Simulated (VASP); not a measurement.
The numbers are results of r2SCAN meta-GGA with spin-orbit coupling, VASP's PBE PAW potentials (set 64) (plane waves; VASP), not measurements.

VASP input:

### KPOINTS
```
Automatic mesh
0
Gamma
11 11 11
0 0 0
```

**POSCAR**
```
Yb
1.0
  0.0000000000   2.6918014043   2.6918014043
  2.6918014043   0.0000000000   2.6918014043
  2.6918014043   2.6918014043   0.0000000000
Yb
1
Cart
  0.0000000000   0.0000000000   0.0000000000
```

File KPOINTS_OPT:
```
k-points along high-symmetry lines
8
Line-mode
Reciprocal
  0.000000   0.000000   0.000000 ! GAMMA
  0.500000   0.000000   0.500000 ! X

  0.500000   0.000000   0.500000 ! X
  0.625000   0.250000   0.625000 ! U

  0.375000   0.375000   0.750000 ! K
  0.000000   0.000000   0.000000 ! GAMMA

  0.000000   0.000000   0.000000 ! GAMMA
  0.500000   0.500000   0.500000 ! L

  0.500000   0.500000   0.500000 ! L
  0.500000   0.250000   0.750000 ! W

  0.500000   0.250000   0.750000 ! W
  0.500000   0.000000   0.500000 ! X
```

INCAR:
```
# general
SYSTEM      =  Yb
PREC        =  Accurate
ENCUT       =  400   # plane-wave cut-off (eV)
LREAL       =  .FALSE.
LASPH       =  .TRUE.

# electronic loop
EDIFF       =  1E-6
NELM        =  100   # most electronic steps
ALGO        =  Normal
LMAXMIX     =  6
LMIXTAU     =  .TRUE.

# smearing
ISMEAR      =  0
SIGMA       =  0.05

# functional
METAGGA     =  R2SCAN
GGA_COMPAT  =  .FALSE.

# spin
MAGMOM      =  0 0 0
LSORBIT     =  .TRUE.

# output
LWAVE       =  .FALSE.
LCHARG      =  .FALSE.
```

POTCAR, in this order: Yb_2 (PBE.64 set). Program: vasp_ncl.

The run wrote:

File OSZICAR:
```
       N       E                     dE             d eps       ncg     rms          rms(c)
DAV:   1    -0.119532213754E+02   -0.11953E+02   -0.32931E+03  1888   0.769E+02
DAV:   2    -0.333508329104E+02   -0.21398E+02   -0.20362E+02  2080   0.189E+02
DAV:   3    -0.338739254864E+02   -0.52309E+00   -0.51860E+00  2528   0.201E+01
DAV:   4    -0.338793156292E+02   -0.53901E-02   -0.53895E-02  1968   0.239E+00
DAV:   5    -0.338793998674E+02   -0.84238E-04   -0.84236E-04  2504   0.265E-01    0.105E+01
DAV:   6    -0.336424046645E+02    0.23700E+00   -0.31998E-01  1792   0.558E+00    0.595E+00
DAV:   7    -0.337498465618E+02   -0.10744E+00   -0.31506E-02  1888   0.239E+00    0.328E+00
DAV:   8    -0.337449410895E+02    0.49055E-02   -0.12385E-02  1936   0.105E+00    0.288E-01
DAV:   9    -0.337550752715E+02   -0.10134E-01   -0.11509E-02  1984   0.104E+00    0.151E-01
DAV:  10    -0.337544218561E+02    0.65342E-03   -0.20422E-02  1792   0.150E+00    0.401E-01
DAV:  11    -0.337548133519E+02   -0.39150E-03   -0.12919E-02  1792   0.120E+00    0.374E-02
DAV:  12    -0.337543062701E+02    0.50708E-03   -0.31017E-04  2128   0.138E-01    0.138E-02
DAV:  13    -0.337542871026E+02    0.19167E-04   -0.23013E-05  1888   0.409E-02    0.966E-03
DAV:  14    -0.337542928730E+02   -0.57703E-05   -0.22001E-06  2256   0.203E-02    0.309E-03
DAV:  15    -0.337542901487E+02    0.27243E-05   -0.12700E-06  1832   0.115E-02    0.296E-03
DAV:  16    -0.337542903282E+02   -0.17950E-06   -0.69044E-08   944   0.289E-03
   1 F= -.33754290E+02 E0= -.33753651E+02  d E =-.127868E-02  mag=    -0.0000    -0.0000     0.0000
       N       E                     dE             ncg
```

**OUTCAR**
```
------------------------ aborting loop because EDIFF is reached ----------------------------------------
  FORCE on cell =-STRESS in cart. coord.  units (eV):
  Direction    XX          YY          ZZ          XY          YZ          ZX
  --------------------------------------------------------------------------------------
  Total       -0.0417352     -0.0417352     -0.0417352      0.0000000      0.0000000      0.0000000
  in kB       -1.7141725     -1.7141725     -1.7141725      0.0000000      0.0000000      0.0000000
  external PRESSURE =      -1.7141725 kB  Pullay stress =       0.0000000 kB
  volume of cell :       39.01
      direct lattice vectors                 reciprocal lattice vectors
     0.000000000  2.691801404  2.691801404    -0.185749216  0.185749216  0.185749216
     2.691801404  0.000000000  2.691801404     0.185749216 -0.185749216  0.185749216
     2.691801404  2.691801404  0.000000000     0.185749216  0.185749216 -0.185749216
 POSITION                                       TOTAL-FORCE (eV/Angst)
 -----------------------------------------------------------------------------------
      0.00000      0.00000      0.00000         0.000000      0.000000      0.000000
 -----------------------------------------------------------------------------------
    total drift:                               -0.000000     -0.000000     -0.000000
  FREE ENERGIE OF THE ION-ELECTRON SYSTEM (eV)
  ---------------------------------------------------
  free  energy   TOTEN  =       -33.7542903282 eV

  energy  without entropy=      -33.7530116482  energy(sigma->0) =      -33.75365099

 Ion:    1  E_soc:     -0.5818283
```
(Selected blocks of OUTCAR.)

The 4f electrons are frozen in the core of the lanthanide potential, so the 4f levels are missing from the bands. In divalent Yb the 4f shell is full and carries no moment, and the run gives a non-magnetic metal.

The compound is Yb in the fcc structure. It was relaxed first, which changed the volume by -5 %.
